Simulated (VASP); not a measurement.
# LuSe (Immm) in VASP: notebook, part 2 of 2

VASP 6.6.1. The steps go on from the part before.

### 3 Single point, PBEsol

This run uses another cell than the first one, of 19.70 Å³/atom.

INCAR

```
ALGO     = Normal         # electronic algorithm
EDIFF    = 1E-6           # SCF threshold, eV
ENCUT    = 520            # plane-wave cutoff, eV
GGA      = PS             # functional
ISIF     = 2              # what is computed and relaxed
ISMEAR   = 0              # smearing method
LASPH    = True           # aspherical terms in the spheres
LCHARG   = True           # write CHGCAR
LELF     = True           # ELF
LREAL    = False          # projectors in reciprocal space
LVHAR    = True         
LWAVE    = False          # write WAVECAR
NBANDS   = 22             # bands
NELM     = 100            # most SCF steps
PREC     = Accurate       # precision mode
SIGMA    = 0.15           # smearing width, eV
```

KPOINTS

```
k-points
0
Gamma
  14 14 14
```

POSCAR

```
LuSe
1.0
   -0.0648143822      2.6647454779      2.7757765395
    2.6647454779     -0.0648143822      2.7757765395
    2.5999310957      2.5999310957      0.0000000000
Lu Se
1 1
Direct
    0.5000000000      0.5000000000      0.5000000000
    0.0000000000      0.0000000000      0.0000000000
```

Potentials or basis: VASP PAW PBE potentials, release 64 (Lu, Se).

Command:

```sh
$ cat potpaw_PBE.64/Lu/POTCAR potpaw_PBE.64/Se/POTCAR > POTCAR
$ mpirun -np 1 vasp_std > vasp.out
```

OUTCAR:

```text
EDIFF = 1E-6
   ENCUT = 520
   GGA = PS
   ISIF = 2
   ISMEAR = 0
   LASPH = True
   LREAL = False
   NELM = 100
   PREC = Accurate

 ion  position               nearest neighbor table
   1  0.500  0.500  0.500-   2 2.67   2 2.67   2 2.67   2 2.67   2 2.78   2 2.78
   2  0.000  0.000  0.000-   1 2.67   1 2.67   1 2.67   1 2.67   1 2.78   1 2.78

  LATTYP: Found a body centered orthorhombic cell.
 ALAT       =     3.6768578168
 B/A-ratio  =     1.0498585384
 C/A-ratio  =     1.5098634094

  Lattice vectors:

 A1 = (   0.0648143822,  -2.6647454779,  -2.7757765395)
 A2 = (  -0.0648143822,   2.6647454779,  -2.7757765395)
 A3 = (   2.6647454779,  -0.0648143822,   2.7757765395)

Analysis of symmetry for initial positions (statically):
=====================================================================
 Subroutine PRICEL returns:
 Original cell was already a primitive cell.

 Routine SETGRP: Setting up the symmetry group for a
 body centered orthorhombic supercell.

 Subroutine GETGRP returns: Found  8 space group operations
 (whereof  8 operations were pure point group operations)
 out of a pool of  8 trial point group operations.

The static configuration has the point symmetry D_2h.

Analysis of symmetry for dynamics (positions and initial velocities):
=====================================================================
 Subroutine PRICEL returns:
 Original cell was already a primitive cell.

 Routine SETGRP: Setting up the symmetry group for a
 body centered orthorhombic supercell.

 Subroutine GETGRP returns: Found  8 space group operations
 (whereof  8 operations were pure point group operations)
 out of a pool of  8 trial point group operations.

The dynamic configuration has the point symmetry D_2h.

 Subroutine INISYM returns: Found  8 space group operations
 (whereof  8 operations are pure point group operations),
 and found     1 'primitive' translations

[... 110 lines left out ...]
   EFERMI_NEDOS =   21; number of points for ismear=-14 and -15
   IALGO  =     38    algorithm
   IMIX   =      4    mixing-type and parameters
     AMIX     =   0.40;   BMIX     =  1.00
     AMIX_MAG =   1.60;   BMIX_MAG =  1.00
  volume/ion in A,a.u.               =      19.70       132.93
  Fermi-wavevector in a.u.,A,eV,Ry     =   1.511376  2.856086 31.079193  2.284256
  Thomas-Fermi vector in A             =   2.621441
   LORBIT       =      0    0 simple, 1 ext, 2 COOP (PROOUT), +10 PAW based schemes
   GGA     = PS    functional components
   LHFCALC =     F    Hartree Fock is set to
   AEXX    =    0.0000 exact exchange contribution
   IVDW    =     0    specifies the selected vdW correction
   LEPSILON=     F    determine dielectric tensor
   LRPA    =     F    only Hartree local field effects (RPA)
 non-spin polarized calculation
 Gauss-broadening in eV      SIGMA  =   0.15
  energy-cutoff  :      520.00
  volume of cell :       39.40
 maximum number of plane-waves:      1077
 NGX is ok and might be reduce to    30
   NGX = 15   NGY = 15   NGZ = 13

 number of electron      31.0000011 magnetization

 Free energy of the ion-electron system (eV)
  ---------------------------------------------------
  ext. energy  EPLUGINS =         0.00000000
  ---------------------------------------------------
  free energy    TOTEN  =       -11.88740028 eV

  energy without entropy =      -11.87740922  energy(sigma->0) =      -11.88240475

 E-fermi :   6.3656     XC(G=0): -11.7380

 val. band max:        6.3578591471   @ k =   0.3571   0.2857   0.2143
 cond. band min:       6.3734944444   @ k =   0.5000   0.0000   0.2143
 fundamental gap:      0.0156352973
 Fermi energy:         6.3655532247

 k-point     1 :       0.0000    0.0000    0.0000
  band No.  band energies     occupation
      1     -50.6714      2.00000
      2     -21.3890      2.00000
      3     -21.3578      2.00000
      4     -21.3411      2.00000
      5      -9.8745      2.00000
      6       0.3063      2.00000
[... 589 lines left out ...]
     21      11.9369      0.00000
     22      14.1997      0.00000

 [... further k-points ...]

------------------------ aborting loop because EDIFF is reached ----------------------------------------

  FORCE on cell =-STRESS in cart. coord.  units (eV):
  Direction    XX          YY          ZZ          XY          YZ          ZX
  --------------------------------------------------------------------------------------
  -------------------------------------------------------------------------------------
  Total        3.5525467      3.5525467      0.4941109      0.1506364      0.0000000      0.0000000
  in kB      144.4712471    144.4712471     20.0939849      6.1259236      0.0000000      0.0000000
  external PRESSURE =     103.0121597 kB  Pullay stress =       0.0000000 kB

 VOLUME and BASIS-vectors are now :
 -----------------------------------------------------------------------------
  energy-cutoff  :      520.00
  volume of cell :       39.40
      direct lattice vectors                 reciprocal lattice vectors
    -0.064814382  2.664745478  2.775776539    -0.183179716  0.183179716  0.180129774
     2.664745478 -0.064814382  2.775776539     0.183179716 -0.183179716  0.180129774
     2.599931096  2.599931096  0.000000000     0.192312789  0.192312789 -0.180129774

 POSITION                                       TOTAL-FORCE (eV/Angst)
 -----------------------------------------------------------------------------------
      2.59993      2.59993      2.77578         0.000000     -0.000000      0.000000
      0.00000      0.00000      0.00000        -0.000000      0.000000      0.000000
 -----------------------------------------------------------------------------------
    total drift:                                0.000000     -0.000000      0.000000

  FREE ENERGIE OF THE ION-ELECTRON SYSTEM (eV)
  ---------------------------------------------------
  free  energy   TOTEN  =       -11.8874002824 eV

  energy  without entropy=      -11.8774092250  energy(sigma->0) =      -11.88240475
```

Wall time 2.9 min (1 thread of Intel Xeon 6975P-C (Granite Rapids), shared host); peak memory 0.5 GiB.

What came out:

| Quantity | Value |
| --- | --- |
| Free energy | -11.8874 eV |
| Pressure | 10.3 GPa |
| Band gap on the k mesh | zero (an odd number of electrons rules out a gap without spin polarisation) |

Levels at points of the mesh, in eV from the Fermi level:
| k point | band 13 | band 14 | band 15 | band 16 | band 17 | band 18 | band 19 | band 20 |
| --- | --- | --- | --- | --- | --- | --- | --- | --- |
| (0.00, 0.00, 0.00) | -2.82 | -2.80 | -2.49 | -0.65 | -0.47 | 0.13 | 0.31 | 0.88 |
| (0.50, 0.00, 0.00) | -5.79 | -5.41 | -5.11 | 1.93 | 2.58 | 3.07 | 3.12 | 5.68 |
| (0.50, 0.50, 0.00) | -5.80 | -3.96 | -3.52 | -2.72 | 1.78 | 2.10 | 4.21 | 4.27 |
| (0.00, 0.00, 0.50) | -5.79 | -5.62 | -5.40 | 1.77 | 2.79 | 2.81 | 3.67 | 5.88 |
| (0.50, 0.00, 0.50) | -5.80 | -3.98 | -3.98 | -2.72 | 1.53 | 2.23 | 3.97 | 4.50 |

Caveat: the stress differs along the axes, from 2 to 14 GPa; the PAW data sets were made with another functional, which shifts forces and pressure a little; spin-orbit coupling is left out, which moves the levels of the heavy elements.
